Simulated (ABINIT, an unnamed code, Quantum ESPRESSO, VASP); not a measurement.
**Code comparison for Ta2Co (I4/mcm, 6 atoms in the cell)**

Self-consistent single point.

```xyz
6
Lattice="-3.0421 3.0421 2.4828 3.0421 -3.0421 2.4828 3.0421 3.0421 -2.4828" Properties=species:S:1:pos:R:3 pbc="T T T"
Ta     4.0238     0.9817     0.0000
Ta    -0.9817     2.0604     2.4828
Ta     2.0604     0.9817     2.4828
Ta     0.9817     2.0604     0.0000
Co     0.0000     0.0000     3.7241
Co     0.0000     0.0000     1.2414
```

All programs got the same cell, k-point mesh and kind of occupations (in the unnamed code's words: kpoints.mp_grid.grid = 6 6 6; scf.occupations.method = fermi_dirac; scf.occupations.width = 0.1 eV); potentials, basis and cutoffs are each program's usual ones.

```csv
code,model,pressure (GPa),largest force (eV/Å),cutoff
Quantum ESPRESSO,"PBEsol, PSlibrary PAW (PBE) pseudopotentials",-5.17,0.004,50 Ry
unnamed code,"PBEsol, PAW files made with PBE",-3.78,0.003,default
VASP,"PBEsol, VASP's PBE PAW potentials (set 64)",-4.33,0.007,300 eV
ABINIT,"PBEsol, norm-conserving pseudopotentials (PseudoDojo nc-sr-04 PBEsol standard)",-3.57,0.002,48 Ha
```

The spread over the programs that give each value: pressure within 1.60 GPa; largest force within 0.005 eV/Å.

The starting cell comes from a database of computed structures (which also holds hypothetical and non-ambient phases and stackings), without a prior relaxation at this level. On the unnamed code's run: Spin-orbit coupling is off. Spin polarisation is off. In the base run, with a pressure of about -4 GPa the cell is away from its equilibrium volume at this level.

Question: Why do the programs differ, and what cannot be compared?

Answer: Differences of this kind can come from the potentials, where these differ, and from what each basis and cutoff leave unconverged. The valence holds different numbers of electrons (Quantum ESPRESSO 70, the unnamed code 86, VASP 62, ABINIT 86). The zero of total energies and Fermi levels follows the potentials and each program's conventions, so they are not compared here. The unnamed code's pressure is given at a fixed set of plane waves, as the other plane-wave codes print theirs; with its correction for the finite basis it is -3.72 GPa. In the pressure, Quantum ESPRESSO (by 1.11) lies more than 1 GPa from the median of the plane-wave programs.

VASP's run is marked for a possible Pulay error in its stress at this cutoff; no cutoff test was made.

Left out of this page: GPAW, CP2K, Elk, FLEUR and SIESTA (not drawn, or without a comparable value).

Keys are those of the unnamed code.
